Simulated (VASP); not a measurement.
VASP ran on this input.

POSCAR:
```
Li2Se
1
    0.0000000000     3.0000000000     3.0000000000
    3.0000000000     0.0000000000     3.0000000000
    3.0000000000     3.0000000000     0.0000000000
Li Se
2 1
Direct
  0.2500000000   0.2500000000   0.2500000000
  0.7500000000   0.7500000000   0.7500000000
  0.0000000000   0.0000000000   0.0000000000
```

INCAR:
```
SYSTEM = Li2Se
PREC = Accurate
ENCUT = 520
EDIFF = 1E-6
NELM = 100
ALGO = Normal
LREAL = .FALSE.
LASPH = .TRUE.
ISMEAR = 0
SIGMA = 0.05
GGA = PE
LMAXMIX = 4
LWAVE = .FALSE.
LCHARG = .FALSE.
ISIF = 2
```

**KPOINTS**
```
Automatic mesh
0
Monkhorst-Pack
6 5 3
0 0 0
```

POTCAR, in this order: Li_sv Se (PBE.64 set). Program: vasp_std.

The resulting files:

**standard output**
```
 POSCAR found type information on POSCAR LiSe
 POSCAR found :  2 types and       3 ions
 Reading from existing POTCAR
 Reading from existing POTCAR
 LDA part: xc-table for (Slater+PW92), standard interpolation

 -----------------------------------------------------------------------------
|                                                                             |
|           W    W    AA    RRRRR   N    N  II  N    N   GGGG   !!!           |
|           W    W   A  A   R    R  NN   N  II  NN   N  G    G  !!!           |
|           W    W  A    A  R    R  N N  N  II  N N  N  G       !!!           |
|           W WW W  AAAAAA  RRRRR   N  N N  II  N  N N  G  GGG   !            |
|           WW  WW  A    A  R   R   N   NN  II  N   NN  G    G                |
|           W    W  A    A  R    R  N    N  II  N    N   GGGG   !!!           |
|                                                                             |
|     Your reciprocal lattice and k-lattice belong to different lattice       |
|     classes:                                                                |
|                                                                             |
|        The reciprocal lattice is body-centered cubic,                       |
|        whereas your k-lattice is triclinic.                                 |
|                                                                             |
|     Results are often still useful ...                                      |
|                                                                             |
 -----------------------------------------------------------------------------

 POSCAR, INCAR and KPOINTS ok, starting setup
 WAVECAR not read
 entering main loop
       N       E                     dE             d eps       ncg     rms          rms(c)
DAV:   1     0.369122551790E+02    0.36912E+02   -0.58184E+03   900   0.118E+03
DAV:   2    -0.506831309527E+01   -0.41981E+02   -0.40185E+02  1098   0.184E+02
DAV:   3    -0.110889059401E+02   -0.60206E+01   -0.60032E+01  1676   0.542E+01
DAV:   4    -0.113019069715E+02   -0.21300E+00   -0.21287E+00  1266   0.121E+01
DAV:   5    -0.113054770072E+02   -0.35700E-02   -0.35695E-02  1408   0.145E+00    0.275E+00
DAV:   6    -0.111258186553E+02    0.17966E+00   -0.32014E-01  1002   0.252E+00    0.172E+00
DAV:   7    -0.111119429783E+02    0.13876E-01   -0.15765E-01  1192   0.194E+00    0.731E-01
DAV:   8    -0.111200374070E+02   -0.80944E-02   -0.22233E-02  1134   0.104E+00    0.203E-01
DAV:   9    -0.111201421509E+02   -0.10474E-03   -0.15184E-03  1358   0.227E-01    0.935E-02
DAV:  10    -0.111204709734E+02   -0.32882E-03   -0.61154E-04   988   0.156E-01    0.392E-02
DAV:  11    -0.111204748356E+02   -0.38622E-05   -0.31975E-05  1370   0.429E-02    0.794E-03
DAV:  12    -0.111204796894E+02   -0.48538E-05   -0.88343E-06  1006   0.209E-02    0.324E-03
DAV:  13    -0.111204798811E+02   -0.19167E-06   -0.18599E-07   938   0.450E-03
   1 F= -.11120480E+02 E0= -.11120480E+02  d E =-.785904E-23
```

OUTCAR:
```
------------------------ aborting loop because EDIFF is reached ----------------------------------------
  FORCE on cell =-STRESS in cart. coord.  units (eV):
  Direction    XX          YY          ZZ          XY          YZ          ZX
  --------------------------------------------------------------------------------------
  Total        0.0490558      0.0490558      0.0490558     -0.0000000     -0.0000000      0.0000000
  in kB        1.4554836      1.4554836      1.4554836     -0.0000000     -0.0000000      0.0000000
  external PRESSURE =       1.4554836 kB  Pullay stress =       0.0000000 kB
  volume of cell :       54.00
      direct lattice vectors                 reciprocal lattice vectors
     0.000000000  3.000000000  3.000000000    -0.166666667  0.166666667  0.166666667
     3.000000000  0.000000000  3.000000000     0.166666667 -0.166666667  0.166666667
     3.000000000  3.000000000  0.000000000     0.166666667  0.166666667 -0.166666667
 POSITION                                       TOTAL-FORCE (eV/Angst)
 -----------------------------------------------------------------------------------
      1.50000      1.50000      1.50000        -0.000000     -0.000000     -0.000000
      4.50000      4.50000      4.50000         0.000000      0.000000      0.000000
      0.00000      0.00000      0.00000         0.000000     -0.000000     -0.000000
 -----------------------------------------------------------------------------------
    total drift:                                0.000000     -0.000000      0.000000
  FREE ENERGIE OF THE ION-ELECTRON SYSTEM (eV)
  ---------------------------------------------------
  free  energy   TOTEN  =       -11.1204798811 eV

  energy  without entropy=      -11.1204798811  energy(sigma->0) =      -11.12047988
```
(Selected blocks of OUTCAR.)

Q: Read the log: what went wrong, and how is it fixed?

A: The cause: the mesh has unequal divisions along equivalent axes and breaks the lattice's symmetry. The run ends without an error. Against the sound run, the energy per atom (σ→0) rises by 0.004 eV/atom; the pressure rises by 0.05 GPa; the band gap rises by 0.27 eV. To mend it, correct KPOINTS.
**KPOINTS**
```
Automatic mesh
0
Gamma
6 6 6
0 0 0
```
The mended run (PBE GGA, plane waves, VASP's PBE PAW potentials (set 64)) converges, and its OSZICAR ends with
```
   1 F= -.11132511E+02 E0= -.11132511E+02  d E =-.641563E-11
```

The compound is Li2Se in the antifluorite structure. The cell was not relaxed at this level.
